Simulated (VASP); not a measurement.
All values below come from PBEsol GGA, VASP's PBE PAW potentials (set 64) (plane waves; VASP 6.6.1).

A VASP calculation is set up with these files.

### KPOINTS
```
K-points
0
gamma
4 3 1
```

INCAR:
```
# general
SYSTEM =SrTe(110) slab
PREC   =Normal
ENCUT  =400   # plane-wave cut-off (eV)
LREAL  =.FALSE.
LASPH  =.TRUE.   # aspherical one-centre terms

# electronic loop
EDIFF  =1E-6   # SCF stop (eV)
NELM   =100
NELMIN =4
ALGO   =Normal   # blocked Davidson
LMAXMIX=4

# smearing
ISMEAR =0   # Gaussian
SIGMA  =0.05

# functional
GGA    =PS   # PBEsol

# output
LWAVE  =.FALSE.
LCHARG =.FALSE.
LORBIT =11
LVHAR  =.TRUE.

# other
LDIPOL =.TRUE.
IDIPOL =3
DIPOL  =0.5 0.5 0.5
```

POSCAR:
```
SrTe(110) slab
1
    4.6778830215     0.0000000000     0.0000000000
    0.0000000000     6.6155258407     0.0000000000
    0.0000000000     0.0000000000    24.2555990175
Te Sr
4 4
Direct
  0.5000000000   0.0000000000   0.3526628933
  0.5000000000   0.0000000000   0.5457542072
  0.0000000000   0.5000000000   0.4542457928
  0.0000000000   0.5000000000   0.6473371067
  0.5000000000   0.5000000000   0.3657426155
  0.0000000000   0.0000000000   0.4447333045
  0.5000000000   0.5000000000   0.5552666955
  0.0000000000   0.0000000000   0.6342573845
```

POTCAR, in this order: Te Sr_sv (PBE.64 set). Program: vasp_std. Read from the step before: WAVECAR.

The resulting files:

**OUTCAR**
```
 ion  position               nearest neighbor table
   1  0.500  0.000  0.353-   6 3.23   6 3.23   5 3.32   5 3.32
   2  0.500  0.000  0.546-   8 3.17   8 3.17   7 3.32   7 3.32   6 3.39   6 3.39
   3  0.000  0.500  0.454-   5 3.17   5 3.17   6 3.32   6 3.32   7 3.39   7 3.39
   4  0.000  0.500  0.647-   7 3.23   7 3.23   8 3.32   8 3.32
   5  0.500  0.500  0.366-   3 3.17   3 3.17   1 3.32   1 3.32   6 4.48   6 4.48   6 4.48   6 4.48
                             7 4.60
   6  0.000  0.000  0.445-   1 3.23   1 3.23   3 3.32   3 3.32   2 3.39   2 3.39   5 4.48   5 4.48
                             5 4.48   5 4.48   8 4.60   7 4.86   7 4.86   7 4.86   7 4.86
   7  0.500  0.500  0.555-   4 3.23   4 3.23   2 3.32   2 3.32   3 3.39   3 3.39   8 4.48   8 4.48
                             8 4.48   8 4.48   5 4.60   6 4.86   6 4.86   6 4.86   6 4.86
   8  0.000  0.000  0.634-   2 3.17   2 3.17   4 3.32   4 3.32   7 4.48   7 4.48   7 4.48   7 4.48
                             6 4.60
  LATTYP: Found a simple orthorhombic cell.
 ALAT       =     4.6778830215
 B/A-ratio  =     1.4142136112
 C/A-ratio  =     5.1851657910
 Subroutine PRICEL returns:
 Original cell was already a primitive cell.
 Subroutine GETGRP returns: Found  8 space group operations
The static configuration has the point symmetry C_2v.
 The point group associated with its full space group is D_2h.
The dynamic configuration has the point symmetry C_2v.
 Subroutine INISYM returns: Found  8 space group operations
 Subroutine IBZKPT returns following result:
...
```

OSZICAR:
```
       N       E                     dE             d eps       ncg     rms          rms(c)
DAV:   1    -0.329065004279E+02   -0.32907E+02   -0.11472E-04   488   0.351E-02    0.182E-02
DAV:   2    -0.329064917109E+02    0.87170E-05   -0.23502E-05   550   0.183E-02    0.104E-02
DAV:   3    -0.329064889976E+02    0.27133E-05   -0.63513E-06   436   0.808E-03    0.625E-03
DAV:   4    -0.329064883775E+02    0.62016E-06   -0.11854E-06   326   0.374E-03
   1 F= -.32906488E+02 E0= -.32906488E+02  d E =-.998226E-13
```

### OUTCAR
```
------------------------ aborting loop because EDIFF is reached ----------------------------------------
  FORCE on cell =-STRESS in cart. coord.  units (eV):
  Direction    XX          YY          ZZ          XY          YZ          ZX
  --------------------------------------------------------------------------------------
  Total        2.4121619     -5.3458419      0.1329272      0.0000000      0.0000000      0.0000000
  in kB        5.1486255    -11.4104025      0.2837258      0.0000000      0.0000000      0.0000000
  external PRESSURE =      -1.9926837 kB  Pullay stress =       0.0000000 kB
  volume of cell :      750.63
      direct lattice vectors                 reciprocal lattice vectors
     4.677883021  0.000000000  0.000000000     0.213771913  0.000000000  0.000000000
     0.000000000  6.615525841  0.000000000     0.000000000  0.151159564  0.000000000
     0.000000000  0.000000000 24.255599017     0.000000000  0.000000000  0.041227594
 POSITION                                       TOTAL-FORCE (eV/Angst)
 -----------------------------------------------------------------------------------
      2.33894      0.00000      8.55405         0.000000      0.000000     -0.011585
      2.33894      0.00000     13.23760         0.000000      0.000000     -0.000142
      0.00000      3.30776     11.01800         0.000000      0.000000      0.000142
      0.00000      3.30776     15.70155         0.000000      0.000000      0.011585
      2.33894      3.30776      8.87131         0.000000      0.000000     -0.012218
      0.00000      0.00000     10.78727         0.000000      0.000000     -0.018796
      2.33894      3.30776     13.46833         0.000000      0.000000      0.018796
      0.00000      0.00000     15.38429         0.000000      0.000000      0.012218
 -----------------------------------------------------------------------------------
    total drift:                                0.000000     -0.000000      0.000000
  FREE ENERGIE OF THE ION-ELECTRON SYSTEM (eV)
  ---------------------------------------------------
  free  energy   TOTEN  =       -32.9064883775 eV

  energy  without entropy=      -32.9064883775  energy(sigma->0) =      -32.90648838

 total charge

# of ion       s       p       d       tot
------------------------------------------
    1        1.344   2.099   0.004   3.447
    2        1.341   2.151   0.005   3.497
    3        1.341   2.151   0.005   3.497
    4        1.344   2.099   0.004   3.447
    5        2.014   5.724   0.196   7.934
    6        2.012   5.738   0.204   7.954
    7        2.012   5.738   0.204   7.954
    8        2.014   5.724   0.196   7.934
--------------------------------------------------
tot         13.421  31.425   0.818  45.664
```
(Selected blocks of OUTCAR.)

File OUTCAR:
```
 val. band max:       -1.3507631365   @ k =   0.0000   0.0000   0.0000

 cond. band min:       0.3066607141   @ k =   0.5000   0.0000   0.0000


 Fermi energy:        -1.1064151396

 k-point     1 :       0.0000    0.0000    0.0000
  band No.  band energies     occupation
      1     -36.8670      2.00000
      2     -36.8670      2.00000
      3     -35.9333      2.00000
      4     -35.9312      2.00000
      5     -18.9852      2.00000
      6     -18.9851      2.00000
      7     -18.9197      2.00000
      8     -18.9195      2.00000
      9     -18.7927      2.00000
     10     -18.7923      2.00000
     11     -18.0539      2.00000
     12     -18.0218      2.00000
     13     -18.0169      2.00000
     14     -17.9946      2.00000
     15     -17.9571      2.00000
     16     -17.9445      2.00000
     17     -11.6568      2.00000
     18     -11.3669      2.00000
     19     -10.6206      2.00000
     20     -10.5731      2.00000
     21      -3.7286      2.00000
     22      -3.5938      2.00000
     23      -3.5645      2.00000
     24      -2.8443      2.00000
     25      -2.8017      2.00000
     26      -2.5522      2.00000
     27      -2.2748      2.00000
     28      -2.1817      2.00000
     29      -2.0942      2.00000
     30      -1.8869      2.00000
     31      -1.4807      2.00000
     32      -1.3508      2.00000
     33       0.4969      0.00000
     34       0.5338      0.00000
     35       1.0903      0.00000
     36       1.6340      0.00000
     37       1.6512      0.00000
     38       1.6685      0.00000

 k-point     2 :       0.2500    0.0000    0.0000
  band No.  band energies     occupation
      1     -36.8662      2.00000
      2     -36.8662      2.00000
      3     -35.9321      2.00000
      4     -35.9306      2.00000
      5     -18.9801      2.00000
      6     -18.9800      2.00000
      7     -18.9486      2.00000
      8     -18.9484      2.00000
      9     -18.7895      2.00000
     10     -18.7893      2.00000
...
```

Unless said otherwise, spin-orbit coupling is left out, though it shifts the bands of the heavy elements here.

The cell is a thin slab with vacuum, built from SrTe (rock salt): (110) face.
